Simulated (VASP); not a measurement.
These are PBE GGA, VASP's PBE PAW potentials (set 64) (plane waves; VASP 6.6.1) values and carry that method's errors.

VASP ran on this input.

KPOINTS_OPT:
```
k-points along high-symmetry lines
6
Line-mode
Reciprocal
  0.000000   0.000000   0.000000 ! GAMMA
  0.500000   0.000000   0.000000 ! M

  0.500000   0.000000   0.000000 ! M
  0.333333   0.333333   0.000000 ! K

  0.333333   0.333333   0.000000 ! K
  0.000000   0.000000   0.000000 ! GAMMA

  0.000000   0.000000   0.000000 ! GAMMA
  0.000000   0.000000   0.500000 ! A

  0.000000   0.000000   0.500000 ! A
  0.500000   0.000000   0.500000 ! L

  0.500000   0.000000   0.500000 ! L
  0.333333   0.333333   0.500000 ! H

  0.333333   0.333333   0.500000 ! H
  0.000000   0.000000   0.500000 ! A

  0.500000   0.000000   0.500000 ! L
  0.500000   0.000000   0.000000 ! M

  0.333333   0.333333   0.500000 ! H
  0.333333   0.333333   0.000000 ! K
```

### KPOINTS
```
kpoints
0
Gamma
14 14 4
```

### POSCAR
```
BeO
1.0
  2.7173110000   0.0000000000   0.0000000000
 -1.3586560000   2.3532610000   0.0000000000
  0.0000000000   0.0000000000   8.8957810000
Be O
4 4
Direct
  0.0000000000   0.0000000000   0.0000000000
  0.0000000000   0.0000000000   0.5000000000
  0.6666670000   0.3333330000   0.7501800000
  0.3333330000   0.6666670000   0.2501800000
  0.0000000000   0.0000000000   0.8121600000
  0.0000000000   0.0000000000   0.3121600000
  0.6666670000   0.3333330000   0.5632900000
  0.3333330000   0.6666670000   0.0632900000
```

**INCAR**
```
SYSTEM = BeO
PREC = Accurate; ENCUT = 400; LREAL = .False.
LASPH = .True.
EDIFF = 1E-6; NELM = 100; ALGO = Normal
ISMEAR = 0; SIGMA = 0.2
GGA = PE
ISIF = 2
LWAVE = .False.; LCHARG = .False.
```

POTCAR, in this order: Be O (PBE.64 set). Program: vasp_std.

At this cut-off the stress carries a Pulay error, which pulls relaxed volumes low.

### Question
Estimate the energy per atom (σ→0), pressure, largest force, band gap (over mesh and band path).

### Answer

energy per atom (σ→0): -7.124 eV/atom
band gap (over mesh and band path): 7.26 eV
pressure: -9.00 GPa
largest force: 0.220 eV/Å

**OSZICAR**
```
...
DAV:   9    -0.569913670939E+02    0.61452E-03   -0.28311E-03  3739   0.397E-01    0.104E-01
DAV:  10    -0.569920936435E+02   -0.72655E-03   -0.22672E-03  3559   0.312E-01    0.734E-02
DAV:  11    -0.569920179434E+02    0.75700E-04   -0.18857E-04  3679   0.956E-02    0.296E-02
DAV:  12    -0.569920039000E+02    0.14043E-04   -0.50870E-05  3494   0.491E-02    0.750E-03
DAV:  13    -0.569920026229E+02    0.12771E-05   -0.10489E-05  3649   0.222E-02    0.347E-03
DAV:  14    -0.569920018640E+02    0.75897E-06   -0.57848E-07  2152   0.629E-03
   1 F= -.56992002E+02 E0= -.56992002E+02  d E =-.273051E-11
       N       E                     dE             ncg
```

The structure was generated: BeO was put into an ordered model structure, which need not be its known phase. The cell was not relaxed at this level.
